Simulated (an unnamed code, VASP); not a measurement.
# Ta (Ta wire along [100], 5 atoms a period): VASP beside the unnamed code, part 2 of 2

One calculation is typed for both programs; each brings its own data sets. How far apart do they land? Of the first pair: The structure shown is the start of the unnamed-code relaxation below; VASP solves that cell, so the two are compared at the walk's first step.

VASP 6.6.1 and the unnamed code.

So far: Set-up; the unnamed code: relaxation, PBE; VASP: single point, PBE, start cell, pair 1.

## (3) VASP: single point, PBE, start cell, pair 1 (continued)

Level of this step: PBE; plane waves and PAW (Ta_pv) (VASP).

Numbers of over 12 decimals in the logs are rounded to 6 here.

Parts of OUTCAR (step 3):

```text
ion  position               nearest neighbor table
   1  0.500  0.500  0.000-   2 2.88   3 2.88   4 2.88   5 2.88   2 2.88   3 2.88   4 2.88   5 2.88

  LATTYP: Found a simple tetragonal cell.
 ALAT       =    10.1200000000
 C/A-ratio  =     0.3280632411

 Subroutine GETGRP returns: Found 16 space group operations
 (whereof 16 operations were pure point group operations)

The static configuration has the point symmetry D_4h.

 Found     13 irreducible k-points:

   k-points           NKPTS =     13   k-points in BZ     NKDIM =     13   number of bands    NBANDS=     34

   dimension x,y,z NGX =    70 NGY =   70 NGZ =   24
   dimension x,y,z NGXF=   140 NGYF=  140 NGZF=   48

   ENCUT  =  400.0 eV  29.40 Ry    5.42 a.u.  16.50 16.50  5.41*2*pi/ulx,y,z

   NELECT =      55.0000    total number of electrons

 k-points in reciprocal lattice and weights: Automatic mesh
   0.00000000  0.00000000  0.00000000       0.040
   0.00000000  0.00000000  0.04000000       0.080
   0.00000000  0.00000000  0.08000000       0.080
   0.00000000  0.00000000  0.12000000       0.080
   0.00000000  0.00000000  0.16000000       0.080
   0.00000000  0.00000000  0.20000000       0.080
   0.00000000  0.00000000  0.24000000       0.080
   0.00000000  0.00000000  0.28000000       0.080
   0.00000000  0.00000000  0.32000000       0.080
   0.00000000  0.00000000  0.36000000       0.080
   0.00000000  0.00000000  0.40000000       0.080
   0.00000000  0.00000000  0.44000000       0.080
   0.00000000  0.00000000  0.48000000       0.080

 average (electrostatic) potential at core
       1 -43.1576       2 -44.3459       3 -44.3459       4 -44.3459       5 -44.3459

 E-fermi :  -0.7491

 k-point     1 :       0.0000    0.0000    0.0000
  band No.  band energies     occupation
    ...
     24      -1.6125      2.00000
     25      -1.0651      1.99641
     26      -1.0651      1.99641
     27      -0.7281      0.79330
     28      -0.7281      0.79330
     29      -0.5217      0.02094
     30      -0.4679      0.00720
     31      -0.2608      0.00011
     32      -0.2086      0.00004
     33      -0.2086      0.00004
    ...

 k-point     2 :       0.0000    0.0000    0.0400
  band No.  band energies     occupation
    ...
     22      -1.8565      2.00000
     23      -1.6206      2.00000
     24      -1.6206      2.00000
     25      -1.1233      1.99888
     26      -1.1233      1.99888
     27      -0.6544      0.26168
     28      -0.6544      0.26168
     29      -0.5486      0.03565
     30      -0.5183      0.01961
     31      -0.2616      0.00012
    ...

 k-point     3 :       0.0000    0.0000    0.0800
  band No.  band energies     occupation
    ...
     22      -1.8398      2.00000
     23      -1.6552      2.00000
     24      -1.6552      2.00000
     25      -1.2013      1.99976
     26      -1.2013      1.99976
     27      -0.6514      0.24849
     28      -0.6241      0.15169
     29      -0.5274      0.02347
     30      -0.5274      0.02347
     31      -0.2847      0.00018
    ...

  Total      -16.1153095    -16.1153095    -19.5995910      0.0000000     -0.0000000     -0.0000000
  in kB      -75.9364211    -75.9364211    -92.3545897      0.0000000     -0.0000000     -0.0000000
  external PRESSURE =     -81.4091440 kB  Pullay stress =       0.0000000 kB

  energy-cutoff  :      400.00
  volume of cell :      340.02
      direct lattice vectors                 reciprocal lattice vectors
    10.120000000  0.000000000  0.000000000     0.098814229  0.000000000  0.000000000
     0.000000000 10.120000000  0.000000000     0.000000000  0.098814229  0.000000000
     0.000000000  0.000000000  3.320000000     0.000000000  0.000000000  0.301204819

 POSITION                                       TOTAL-FORCE (eV/Angst)
 -----------------------------------------------------------------------------------
      5.06000      5.06000      0.00000        -0.000000     -0.000000      0.000000
      3.40000      3.40000      1.66000         2.356885      2.356885      0.000000
      3.40000      6.72000      1.66000         2.356885     -2.356885     -0.000000
      6.72000      3.40000      1.66000        -2.356885      2.356885      0.000000
      6.72000      6.72000      1.66000        -2.356885     -2.356885      0.000000
 -----------------------------------------------------------------------------------
    total drift:                                0.000000     -0.000000     -0.000000

  FREE ENERGIE OF THE ION-ELECTRON SYSTEM (eV)
  ---------------------------------------------------
  free  energy   TOTEN  =       -44.1122261100 eV

  energy  without entropy=      -44.0188296020  energy(sigma->0) =      -44.06552786

 total charge
# of ion       s       p       d       tot
------------------------------------------
    1        0.387   6.131   2.329   8.846
    2        0.367   6.003   2.201   8.571
    3        0.367   6.003   2.201   8.571
    4        0.367   6.003   2.201   8.571
    5        0.367   6.003   2.201   8.571
--------------------------------------------------
tot          1.855  30.142  11.133  43.131

[... 3 further parts left out ...]
```

## (4) Differences

Known differences besides the potentials themselves: the data sets hold 65 valence electrons in the unnamed code (on its PAW soft_1 files) and 55 in VASP; the cutoff is 420 eV in the unnamed code and 400 eV in VASP. Total energies have different zeros and are not compared.

Forces (eV/Å; atoms numbered as in POSCAR):

```
atom        unnamed x, y, z           VASP x, y, z
 Ta1    0.000, 0.000, 0.000    0.000, 0.000, 0.000
 Ta2    2.354, 2.354, 0.000    2.357, 2.357, 0.000
 Ta3   2.354, -2.354, 0.000   2.357, -2.357, 0.000
 Ta4   -2.354, 2.354, 0.000   -2.357, 2.357, 0.000
 Ta5  -2.354, -2.354, 0.000  -2.357, -2.357, 0.000
```

The forces differ by 2.1 meV/Å r.m.s., which is 0.1 % of the r.m.s. force of 1.721 eV/Å (both taken over all components).

## (5) the unnamed code: relaxation, PBE

This run makes the geometry at which the two programs are then compared. The cell compared in this pair holds 321.14 Å³, against 340.02 Å³ for the pair before.

The structure compared here is the end of the unnamed-code relaxation.

This is the run of step 2 again, met here at its other cell.

## (6) VASP: single point, PBE, cell relaxed in part, pair 2

The same cell, functional, mesh and smearing now go to VASP, with its own data sets.

Input file INCAR:

```
SYSTEM = Ta
PREC = Accurate
ENCUT = 500
EDIFF = 1E-06
NELM = 120
ISMEAR = -1
SIGMA = 0.05
LREAL = .FALSE.
ALGO = Normal
GGA = PE
NBANDS = 34
LASPH = .TRUE.
LORBIT = 11
LWAVE = .FALSE.
LCHARG = .FALSE.
ISIF = 2
GGA_COMPAT = .FALSE.
KPAR = 2
```

Input file POSCAR:

```
Ta
1.0
   10.1200000000      0.0000000000      0.0000000000
    0.0000000000     10.1200000000      0.0000000000
    0.0000000000      0.0000000000      3.1357045673
Ta
5
Direct
    0.5000000000      0.5000000000      0.0000000000
    0.3538519154      0.3538519154      0.5000000000
    0.3538519154      0.6461480846      0.5000000000
    0.6461480846      0.3538519154      0.5000000000
    0.6461480846      0.6461480846      0.5000000000
```

Input file KPOINTS:

```
Automatic mesh
0
Gamma
1 1 25
0 0 0
```

The projector-augmented-wave data sets are Ta_pv (PBE family, release 64).

Started as:

```bash
> mpirun -np 2 vasp_std
```

Output:

```text
[... set-up lines as in an earlier step ...]
 entering main loop
       N       E                     dE             d eps       ncg     rms          rms(c)
DAV:   1     0.401457417576E+03    0.40146E+03   -0.28989E+04  1172   0.129E+03
DAV:   2    -0.286387711222E+02   -0.43010E+03   -0.42193E+03  1070   0.330E+02
DAV:   3    -0.542719672680E+02   -0.25633E+02   -0.25073E+02  1196   0.649E+01
DAV:   4    -0.552803325602E+02   -0.10084E+01   -0.97706E+00  1184   0.110E+01
[...]
DAV:  17    -0.467436854076E+02   -0.63233E-05   -0.14016E-05   984   0.173E-02    0.262E-03
DAV:  18    -0.467436867342E+02   -0.13266E-05   -0.28843E-06   808   0.809E-03    0.930E-04
DAV:  19    -0.467436866219E+02    0.11232E-06   -0.48816E-07   656   0.322E-03
   1 F= -.46743687E+02 E0= -.46695674E+02  d E =-.960251E-01
```

OUTCAR, selected parts (step 6):

```text
  Total       -0.3476552     -0.3476552      0.0611280      0.0000000      0.0000000      0.0000000
  in kB       -1.7344557     -1.7344557      0.3049681      0.0000000      0.0000000      0.0000000
  external PRESSURE =      -1.0546478 kB  Pullay stress =       0.0000000 kB

 POSITION                                       TOTAL-FORCE (eV/Angst)
 -----------------------------------------------------------------------------------
      5.06000      5.06000      0.00000         0.000000      0.000000      0.000000
      3.58098      3.58098      1.56785        -0.000158     -0.000158      0.000000
      3.58098      6.53902      1.56785        -0.000158      0.000158      0.000000
      6.53902      3.58098      1.56785         0.000158     -0.000158     -0.000000
      6.53902      6.53902      1.56785         0.000158      0.000158     -0.000000
 -----------------------------------------------------------------------------------
    total drift:                               -0.000000      0.000000     -0.000000

  FREE ENERGIE OF THE ION-ELECTRON SYSTEM (eV)
  ---------------------------------------------------
  free  energy   TOTEN  =       -46.7436866219 eV

  energy  without entropy=      -46.6476614756  energy(sigma->0) =      -46.69567405

[... 1 part as in an earlier step ...]

[... 2 further parts left out ...]
[key lines of the parts left out:]
E-fermi :  -0.6143
```

## (7) Differences

What differs besides the data sets and the points named for the pairs above, as far as they apply: the data sets hold 65 valence electrons in the unnamed code (on its PAW soft_1 files) and 55 in VASP; the cutoff is 420 eV in the unnamed code and 500 eV in VASP; the unnamed code's pressure holds a Pulay correction, VASP's none. Total energies have different zeros and are not compared.

Compared:

```
      quantity  unnamed  VASP  difference
pressure (GPa)   -0.15  -0.11       -0.05
```

The largest component of a force difference here is 17 meV/Å.

## (8) What came out

```json
{
 "r.m.s. force difference (single point, PBE, start cell, pair 1)": "0.12 % of the r.m.s. force",
 "r.m.s. force difference (single point, PBE, cell relaxed in part, pair 2)": "12 meV/Å"
}
```

What this shows: The r.m.s. force difference is 12 meV/Å (single point, PBE, cell relaxed in part, pair 2), at about the 12 meV/Å picked in this series as the mark of a large difference. The data sets hold unlike numbers of valence electrons (65 in the unnamed code and 55 in VASP), so part of the differences may come from the potentials. What causes the difference of the single point, PBE, cell relaxed in part, pair 2 pair stays open here. How closely two codes agree says nothing of how well the functional describes the real material.

[Lines on the potential files, build, host, timing and source positions are cut from VASP's logs without a mark.]

[Logs are printed without paths, hosts, clocks, repeated set-up lines and the standing remarks that a program may print on its own settings, such as how far it seeks lower states.]

[Hosts, paths, dates, database ids (printed as entryN), source tags and the programs' standing remarks are cut or masked in the printed files.]

[VASP runs that did not converge can be left out without a line of their own.]
